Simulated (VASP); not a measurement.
Calculation: PBEsol GGA, VASP's PBE PAW potentials (set 64) (plane waves; VASP).

VASP input:

**KPOINTS**
```
Automatic mesh
0
Gamma
8 6 5
0 0 0
```

**POSCAR**
```
CoAs
1.0
  3.4363389738   0.0000000000   0.0000000000
  0.0000000000   5.2004845418   0.0000000000
  0.0000000000   0.0000000000   5.7774388649
Co As
4 4
Direct
  0.2500000000   0.0018047540   0.7998219606
  0.7500000000   0.9981952460   0.2001780394
  0.7500000000   0.4981952460   0.2998219606
  0.2500000000   0.5018047540   0.7001780394
  0.2500000000   0.2001419449   0.4126565948
  0.7500000000   0.7998580551   0.5873434052
  0.7500000000   0.2998580551   0.9126565948
  0.2500000000   0.7001419449   0.0873434052
```

**INCAR**
```
EDIFF  =  1E-6   # SCF stop (eV)
LWAVE  =  .False.
GGA  =  PS
LMAXMIX  =  4
ISPIN  =  2   # spin-polarised
LASPH  =  .True.
PREC  =  Accurate
ISIF  =  3   # ions, shape and volume
LCHARG  =  .False.
SYSTEM  =  CoAs
LORBIT  =  10
IBRION  =  2
ISMEAR  =  1   # Methfessel-Paxton
LREAL  =  .False.   # projection in real space or not
ENCUT  =  400
EDIFFG  =  -0.02   # ionic stop
MAGMOM  =  ...
ALGO  =  Normal   # blocked Davidson
SIGMA  =  0.1   # width (eV)
NELM  =  100
NSW  =  60   # most ionic steps
```

POTCAR, in this order: Co As (PBE.64 set). Program: vasp_std.

Task: What does the run give for the energy per atom (σ→0), cell moment, volume per atom, band gap (on the k-mesh)?

Result: 
The energy per atom (σ→0) is -6.796 eV/atom, the cell moment comes out as 0.01 μB and the band gap (on the k-mesh) is none (metal, semimetal or under 0.01 eV). The volume per atom comes out as 12.84 Å³/atom. The run started spin-polarised and ended essentially non-magnetic.

**OSZICAR**
```
...
       N       E                     dE             d eps       ncg     rms          rms(c)
DAV:   1    -0.543739932250E+02   -0.12963E-02   -0.74006E-02 10524   0.171E+00    0.304E-01
DAV:   2    -0.543754695940E+02   -0.14764E-02   -0.17532E-02 11124   0.172E+00    0.377E-01
DAV:   3    -0.543730050513E+02    0.24645E-02   -0.75952E-03 10814   0.123E+00    0.764E-02
DAV:   4    -0.543729597657E+02    0.45286E-04   -0.52037E-04 10129   0.130E-01    0.295E-02
DAV:   5    -0.543729488044E+02    0.10961E-04   -0.34212E-05 13008   0.657E-02    0.866E-03
DAV:   6    -0.543729479582E+02    0.84618E-06   -0.55989E-06  9858   0.165E-02
  17 F= -.54372948E+02 E0= -.54371206E+02  d E =-.251224E-03  mag=     0.0057
```

The compound is CoAs in the sg62 structure. This run relaxes it. Symmetry was kept, so distortions that lower it aren't found. The start is the result of an earlier pass.
